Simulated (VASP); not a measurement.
OSZICAR of a VASP run on Ga31P32:

OSZICAR:
```
...
RMM:   3    -0.276774020155E+03   -0.22577E-02   -0.32517E-02   655   0.389E-01    0.193E-01
RMM:   4    -0.276774100143E+03   -0.79988E-04   -0.67242E-03   687   0.169E-01    0.185E-01
RMM:   5    -0.276774152982E+03   -0.52839E-04   -0.14378E-03   651   0.811E-02    0.148E-01
RMM:   6    -0.276774078708E+03    0.74274E-04   -0.14449E-03   646   0.539E-02    0.110E-01
RMM:   7    -0.276774051316E+03    0.27392E-04   -0.40640E-04   643   0.340E-02    0.416E-02
RMM:   8    -0.276774052248E+03   -0.93250E-06   -0.13903E-04   599   0.187E-02    0.301E-02
RMM:   9    -0.276774046649E+03    0.55998E-05   -0.47858E-05   484   0.110E-02
   2 F= -.27677405E+03 E0= -.27675520E+03  d E =-.149470E+00  mag=     2.0000
       N       E                     dE             d eps       ncg     rms          rms(c)
DAV:   1    -0.276785289603E+03   -0.11237E-01   -0.29388E-01   720   0.986E-01    0.368E-01
RMM:   2    -0.276787100783E+03   -0.18112E-02   -0.23933E-02   640   0.322E-01    0.110E-01
RMM:   3    -0.276787361927E+03   -0.26114E-03   -0.38755E-03   649   0.137E-01    0.646E-02
RMM:   4    -0.276787388722E+03   -0.26795E-04   -0.87004E-04   688   0.609E-02    0.664E-02
RMM:   5    -0.276787391640E+03   -0.29177E-05   -0.17536E-04   629   0.284E-02    0.512E-02
RMM:   6    -0.276787384206E+03    0.74341E-05   -0.16814E-04   601   0.186E-02    0.379E-02
RMM:   7    -0.276787379245E+03    0.49604E-05   -0.50301E-05   496   0.117E-02
   3 F= -.27678738E+03 E0= -.27676849E+03  d E =-.162803E+00  mag=     2.0000
       N       E                     dE             d eps       ncg     rms          rms(c)
DAV:   1    -0.276787560358E+03   -0.17615E-03   -0.70034E-03   752   0.154E-01    0.614E-02
RMM:   2    -0.276787604604E+03   -0.44246E-04   -0.63015E-04   640   0.511E-02    0.203E-02
RMM:   3    -0.276787618063E+03   -0.13459E-04   -0.11348E-04   618   0.227E-02    0.161E-02
RMM:   4    -0.276787616795E+03    0.12681E-05   -0.24464E-05   423   0.103E-02
   4 F= -.27678762E+03 E0= -.27676871E+03  d E =-.163040E+00  mag=     2.0000
       N       E                     dE             d eps       ncg     rms          rms(c)
DAV:   1    -0.276805392039E+03   -0.17774E-01   -0.55390E-01   656   0.130E+00    0.419E-01
RMM:   2    -0.276808329318E+03   -0.29373E-02   -0.37087E-02   640   0.411E-01    0.114E-01
RMM:   3    -0.276808912057E+03   -0.58274E-03   -0.66248E-03   651   0.181E-01    0.111E-01
RMM:   4    -0.276808912097E+03   -0.40371E-07   -0.12727E-03   686   0.792E-02    0.963E-02
RMM:   5    -0.276808893268E+03    0.18830E-04   -0.27660E-04   648   0.369E-02    0.800E-02
RMM:   6    -0.276808852320E+03    0.40948E-04   -0.21839E-04   624   0.236E-02    0.566E-02
RMM:   7    -0.276808853977E+03   -0.16574E-05   -0.11451E-04   589   0.162E-02    0.289E-02
RMM:   8    -0.276808850115E+03    0.38620E-05   -0.42075E-05   468   0.102E-02
   5 F= -.27680885E+03 E0= -.27678993E+03  d E =-.212333E-01  mag=     2.0000
       N       E                     dE             d eps       ncg     rms          rms(c)
DAV:   1    -0.276803863880E+03    0.49901E-02   -0.20308E+00   680   0.249E+00    0.802E-01
RMM:   2    -0.276814791273E+03   -0.10927E-01   -0.13611E-01   640   0.788E-01    0.216E-01
RMM:   3    -0.276816854606E+03   -0.20633E-02   -0.24121E-02   651   0.347E-01    0.206E-01
RMM:   4    -0.276816860412E+03   -0.58057E-05   -0.44291E-03   679   0.151E-01    0.181E-01
RMM:   5    -0.276816791340E+03    0.69072E-04   -0.10112E-03   649   0.705E-02    0.141E-01
RMM:   6    -0.276816670261E+03    0.12108E-03   -0.68560E-04   641   0.431E-02    0.102E-01
RMM:   7    -0.276816691379E+03   -0.21118E-04   -0.37611E-04   646   0.297E-02    0.552E-02
RMM:   8    -0.276816675101E+03    0.16278E-04   -0.15958E-04   635   0.196E-02    0.224E-02
RMM:   9    -0.276816668396E+03    0.67044E-05   -0.30225E-05   434   0.971E-03
   6 F= -.27681667E+03 E0= -.27679777E+03  d E =-.290516E-01  mag=     2.0000
       N       E                     dE             d eps       ncg     rms          rms(c)
DAV:   1    -0.276817457527E+03   -0.78243E-03   -0.19483E-01   720   0.770E-01    0.247E-01
RMM:   2    -0.276818495382E+03   -0.10379E-02   -0.12929E-02   640   0.243E-01    0.655E-02
RMM:   3    -0.276818687882E+03   -0.19250E-03   -0.22725E-03   650   0.107E-01    0.631E-02
RMM:   4    -0.276818691332E+03   -0.34499E-05   -0.42850E-04   682   0.465E-02    0.551E-02
RMM:   5    -0.276818683239E+03    0.80922E-05   -0.10150E-04   621   0.218E-02    0.426E-02
RMM:   6    -0.276818671350E+03    0.11889E-04   -0.61669E-05   518   0.132E-02    0.296E-02
RMM:   7    -0.276818673835E+03   -0.24845E-05   -0.33987E-05   465   0.873E-03
   7 F= -.27681867E+03 E0= -.27679976E+03  d E =-.310570E-01  mag=     2.0000
       N       E                     dE             d eps       ncg     rms          rms(c)
DAV:   1    -0.276831634364E+03   -0.12963E-01   -0.90462E-01   656   0.146E+00    0.389E-01
RMM:   2    -0.276836008957E+03   -0.43746E-02   -0.49007E-02   640   0.436E-01    0.108E-01
RMM:   3    -0.276837095896E+03   -0.10869E-02   -0.10220E-02   678   0.196E-01    0.132E-01
RMM:   4    -0.276837127974E+03   -0.32078E-04   -0.12373E-03   669   0.786E-02    0.119E-01
RMM:   5    -0.276837046533E+03    0.81441E-04   -0.27442E-04   642   0.361E-02    0.885E-02
RMM:   6    -0.276837007863E+03    0.38670E-04   -0.23759E-04   618   0.241E-02    0.431E-02
RMM:   7    -0.276837022057E+03   -0.14194E-04   -0.12708E-04   587   0.165E-02    0.235E-02
RMM:   8    -0.276837015828E+03    0.62286E-05   -0.37792E-05   459   0.929E-03
   8 F= -.27683702E+03 E0= -.27681816E+03  d E =-.183420E-01  mag=     2.0000
       N       E                     dE             d eps       ncg     rms          rms(c)
DAV:   1    -0.276836413809E+03    0.60825E-03   -0.23797E+00   656   0.239E+00    0.662E-01
RMM:   2    -0.276848040978E+03   -0.11627E-01   -0.13151E-01   640   0.712E-01    0.182E-01
RMM:   3    -0.276851035845E+03   -0.29949E-02   -0.27864E-02   680   0.322E-01    0.221E-01
RMM:   4    -0.276851106727E+03   -0.70882E-04   -0.33307E-03   668   0.129E-01    0.202E-01
RMM:   5    -0.276850895133E+03    0.21159E-03   -0.75294E-04   655   0.593E-02    0.150E-01
RMM:   6    -0.276850803664E+03    0.91469E-04   -0.53648E-04   642   0.378E-02    0.821E-02
RMM:   7    -0.276850841181E+03   -0.37517E-04   -0.38611E-04   653   0.280E-02    0.406E-02
RMM:   8    -0.276850825853E+03    0.15328E-04   -0.12276E-04   565   0.167E-02    0.293E-02
RMM:   9    -0.276850821050E+03    0.48028E-05   -0.22131E-05   418   0.864E-03
   9 F= -.27685082E+03 E0= -.27683211E+03  d E =-.321472E-01  mag=     2.0000
       N       E                     dE             d eps       ncg     rms          rms(c)
DAV:   1    -0.276852830471E+03   -0.20046E-02   -0.70397E-01   720   0.136E+00    0.418E-01
RMM:   2    -0.276856554351E+03   -0.37239E-02   -0.43557E-02   640   0.428E-01    0.109E-01
RMM:   3    -0.276857366704E+03   -0.81235E-03   -0.83967E-03   657   0.189E-01    0.111E-01
RMM:   4    -0.276857397864E+03   -0.31161E-04   -0.12623E-03   688   0.807E-02    0.971E-02
RMM:   5    -0.276857350777E+03    0.47088E-04   -0.25612E-04   643   0.361E-02    0.698E-02
RMM:   6    -0.276857326595E+03    0.24182E-04   -0.15627E-04   612   0.225E-02    0.465E-02
RMM:   7    -0.276857332614E+03   -0.60198E-05   -0.11405E-04   589   0.162E-02    0.219E-02
RMM:   8    -0.276857328111E+03    0.45039E-05   -0.34031E-05   451   0.974E-03
  10 F= -.27685733E+03 E0= -.27683854E+03  d E =-.650706E-02  mag=     2.0000
       N       E                     dE             d eps       ncg     rms          rms(c)
DAV:   1    -0.276857326242E+03    0.63724E-05   -0.12477E-05   512   0.703E-03    0.740E-03
RMM:   2    -0.276857325703E+03    0.53901E-06   -0.52183E-06   355   0.405E-03    0.493E-03
RMM:   3    -0.276857325936E+03   -0.23324E-06   -0.87180E-07   198   0.209E-03    0.372E-03
RMM:   4    -0.276857325793E+03    0.14286E-06   -0.33155E-07   136   0.166E-03
  11 F= -.27685733E+03 E0= -.27683855E+03  d E =-.650474E-02  mag=     2.0000
       N       E                     dE             d eps       ncg     rms          rms(c)
DAV:   1    -0.276857519975E+03   -0.19404E-03   -0.16930E-01   688   0.674E-01    0.200E-01
RMM:   2    -0.276858379824E+03   -0.85985E-03   -0.10172E-02   640   0.209E-01    0.507E-02
RMM:   3    -0.276858550293E+03   -0.17047E-03   -0.18367E-03   648   0.928E-02    0.541E-02
RMM:   4    -0.276858560879E+03   -0.10586E-04   -0.34716E-04   694   0.409E-02    0.499E-02
RMM:   5    -0.276858548221E+03    0.12658E-04   -0.67187E-05   558   0.183E-02    0.388E-02
RMM:   6    -0.276858539646E+03    0.85748E-05   -0.36927E-05   454   0.110E-02
  12 F= -.27685854E+03 E0= -.27683977E+03  d E =-.121385E-02  mag=     2.0000
       N       E                     dE             d eps       ncg     rms          rms(c)
DAV:   1    -0.276858549485E+03   -0.12638E-05   -0.24556E-03   720   0.802E-02    0.300E-02
RMM:   2    -0.276858559194E+03   -0.97094E-05   -0.17474E-04   638   0.263E-02    0.924E-03
RMM:   3    -0.276858565140E+03   -0.59460E-05   -0.30331E-05   428   0.114E-02    0.123E-02
RMM:   4    -0.276858563737E+03    0.14031E-05   -0.55656E-06   359   0.483E-03
  13 F= -.27685856E+03 E0= -.27683979E+03  d E =-.123794E-02  mag=     2.0000
       N       E                     dE             d eps       ncg     rms          rms(c)
DAV:   1    -0.276858705288E+03   -0.14015E-03   -0.31759E-02   688   0.305E-01    0.992E-02
RMM:   2    -0.276858870024E+03   -0.16474E-03   -0.21060E-03   640   0.961E-02    0.276E-02
RMM:   3    -0.276858911793E+03   -0.41769E-04   -0.39559E-04   652   0.426E-02    0.308E-02
RMM:   4    -0.276858910713E+03    0.10796E-05   -0.72775E-05   591   0.190E-02
  14 F= -.27685891E+03 E0= -.27684012E+03  d E =-.346976E-03  mag=     2.0000
```

### Question
Which electronic solver shows in the log?

### Answer
Each ionic step shown in full opens with blocked Davidson (DAV) and goes on with RMM-DIIS (RMM). The INCAR had ALGO = Fast, which combines the two.

### Question
How was spin treated?

### Answer
Collinear spin (ISPIN = 2): the summary line carries one mag value, 2.00 μB in the cell.

### Question
Can the final energy be trusted as converged?

### Answer
The run converged. It stopped with EDIFF = 1E-5, NELM = 100, NSW = 60 and EDIFFG = -0.03 after 14 ionic steps (PBE GGA, plane waves, VASP's PBE PAW potentials (set 64)). The cell is charged, with a uniform compensating background. The supercell is sampled at Γ alone, which is coarse: total energies, pressure and levels can be off, energies of defects by several tenths of an eV.

The cell is a supercell with a defect, built from GaP (zinc blende): vac_Ga, charge -1. The total moment is imposed (NUPDOWN), so this need not be the lowest spin state.
